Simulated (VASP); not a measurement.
Data:

```
TaC
1.0
    0.00000     2.24846     2.24846
    2.24846     0.00000     2.24846
    2.24846     2.24846     0.00000
Ta C
1 1
Cartesian
  0.00000   0.00000   0.00000
  2.24846   2.24846   2.24846
```

Level of theory: PBE GGA with D3 dispersion (zero damping), VASP's PBE PAW potentials (set 64) (plane waves; VASP). Numerical set-up: 520 eV cut-off, 14×14×14 Γ-centred mesh, first-order Methfessel-Paxton smearing of 0.10 eV, potentials Ta_pv C.

**Question.** Give the stress tensor in GPa (positive for a compressed cell).

**Answer.** 
```
-9.34   0.00   0.00
 0.00  -9.34   0.00
 0.00   0.00  -9.34
```
The pressure is its mean diagonal, -9.34 GPa.

The compound is TaC in the rock salt structure. This cell is one point of a volume scan, at 1.03 of the reference volume. The electron count is odd and the run is not spin-polarised, which forces a metal.
